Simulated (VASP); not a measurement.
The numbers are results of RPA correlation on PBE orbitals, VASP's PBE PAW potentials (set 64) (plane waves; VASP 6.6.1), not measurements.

A VASP calculation is set up with these files.

**INCAR**
```
SYSTEM = BAs
PREC = Normal; ENCUT = 500; LREAL = .FALSE.
LASPH = .TRUE.; NBANDS = 725
ALGO = ACFDT
ISMEAR = 0; SIGMA = 0.01
GGA = PE
LWAVE = .FALSE.; LCHARG = .FALSE.
NOMEGA = 12; ENCUTGW = 300
```

POSCAR:
```
BAs
1
    0.0000000000     2.4214510000     2.4214510000
    2.4214510000     0.0000000000     2.4214510000
    2.4214510000     2.4214510000     0.0000000000
B As
1 1
Direct
  0.0000000000   0.0000000000   0.0000000000
  0.2500000000   0.2500000000   0.2500000000
```

KPOINTS:
```
Automatic mesh
0
Gamma
4 4 4
0 0 0
```

POTCAR, in this order: B_GW As_GW (PBE.64 set). Program: vasp_std. Read from the step before: WAVECAR, WAVEDER.

What VASP printed:

File OUTCAR:
```
 ion  position               nearest neighbor table
   1  0.000  0.000  0.000-   2 2.10   2 2.10   2 2.10   2 2.10
   2  0.250  0.250  0.250-   1 2.10   1 2.10   1 2.10   1 2.10
  LATTYP: Found a face centered cubic cell.
 ALAT       =     4.8429020000
 Subroutine PRICEL returns:
 Original cell was already a primitive cell.
 Subroutine GETGRP returns: Found 24 space group operations
The static configuration has the point symmetry T_d .
The dynamic configuration has the point symmetry T_d .
 Subroutine INISYM returns: Found 24 space group operations
 Subroutine IBZKPT returns following result:
 Found      8 irreducible k-points:

 Following reciprocal coordinates:
            Coordinates               Weight
  0.000000  0.000000  0.000000      1.000000
  0.250000  0.000000  0.000000      8.000000
  0.500000  0.000000  0.000000      4.000000
  0.250000  0.250000  0.000000      6.000000
  0.500000  0.250000  0.000000     24.000000
 -0.250000  0.250000  0.000000     12.000000
  0.500000  0.500000  0.000000      3.000000
 -0.250000  0.500000  0.250000      6.000000
 Subroutine IBZKPT_HF returns following result:
...
```

**OSZICAR**
```
energies w=
    0.000    0.354    0.000    1.155    0.000    2.269    0.000    4.032
    0.000    7.017    0.000   12.270    0.000   21.781    0.000   39.454
    0.000   73.265    0.000  140.631    0.000  286.563    0.000  706.911
NQ=   1    0.0000    0.0000    0.0000,
 performed       2211000 updates of chi_q(r,r)
NQ=   2    0.2500    0.0000    0.0000,
 performed       4422000 updates of chi_q(r,r)
NQ=   3    0.5000    0.0000    0.0000,
 performed       6633000 updates of chi_q(r,r)
NQ=   4    0.2500    0.2500    0.0000,
 performed       8844000 updates of chi_q(r,r)
NQ=   5    0.5000    0.2500    0.0000,
 performed      11055000 updates of chi_q(r,r)
NQ=   6   -0.2500    0.2500    0.0000,
 performed      13266000 updates of chi_q(r,r)
NQ=   7    0.5000    0.5000    0.0000,
 performed      15477000 updates of chi_q(r,r)
NQ=   8   -0.2500    0.5000    0.2500,
 performed      17688000 updates of chi_q(r,r)
```

OUTCAR:
```


      cutoff energy     smooth cutoff   RPA   correlation   Hartree contr. to MP2
---------------------------------------------------------------------------------
            300.000           240.000      -12.1243843974      -20.1461612934
            285.714           228.571      -12.0996699207      -20.1207087099
            272.109           217.687      -12.0730231081      -20.0932404743
            259.151           207.321      -12.0449091033      -20.0642201263
            246.811           197.449      -12.0145018187      -20.0327737992
            235.058           188.046      -11.9822113922      -19.9993155686
            223.865           179.092      -11.9480267525      -19.9638207837
            213.204           170.564      -11.9109401756      -19.9252447413
  linear regression
  converged value                          -12.4425307654      -20.4756019937
```
(Selected blocks of OUTCAR.)

The mesh is coarse, so the correlation energy is not converged in k-points.

The compound is BAs in the zinc blende structure. This cell is one point of a volume scan, at 1.04 of the reference volume. The k-mesh is coarse (spacing up to 0.56 per Å, 2π included), so the numbers may not be converged in it.
